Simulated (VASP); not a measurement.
Given:

```
MnAs
1.0
    1.86000    -3.22161     0.00000
    1.86000     3.22161     0.00000
    0.00000     0.00000     5.70000
Mn As
2 2
Cartesian
  0.00000   0.00000   2.85000
  0.00000   0.00000   0.00000
  1.86000   1.07387   1.42500
  1.86000  -1.07387   4.27500
```
Starting moments (μB, in the order of the record's atoms Mn Mn As As): 3.6 3.6 0.0 0.0.

Computed with PBE GGA, VASP's PBE PAW potentials (set 64) (plane waves; VASP). Run with 400 eV cut-off, 9×9×5 Γ-centred mesh, tetrahedra, potentials Mn_pv As.

The moments were started parallel, and other spin orders were not tried in this run.

Problem. Estimate the cell moment, energy per atom (σ→0), pressure, band gap (on the k-mesh) with the smallest direct gap where there is one.

Solution. 
```
Quantity                                                     Value
------------------------  ----------------------------------------
band gap (on the k-mesh)  none (metal, semimetal or under 0.01 eV)
cell moment                                                6.29 μB
energy per atom (σ→0)                               -7040 meV/atom
pressure                                                 -4.45 GPa
```

Problem. Give the moment on each site (PAW-sphere projection).

Solution. 
```
site  moment (μB)
----  -----------
Mn1          3.21
Mn2          3.21
As3         -0.12
As4         -0.12
```

Only differences to runs with the same potentials and settings are physical.

The compound is MnAs in the NiAs type structure. The cell was not relaxed at this level. The run is one of a series of settings (ISMEAR = -4, SIGMA removed against the base run), some of them coarse on purpose.
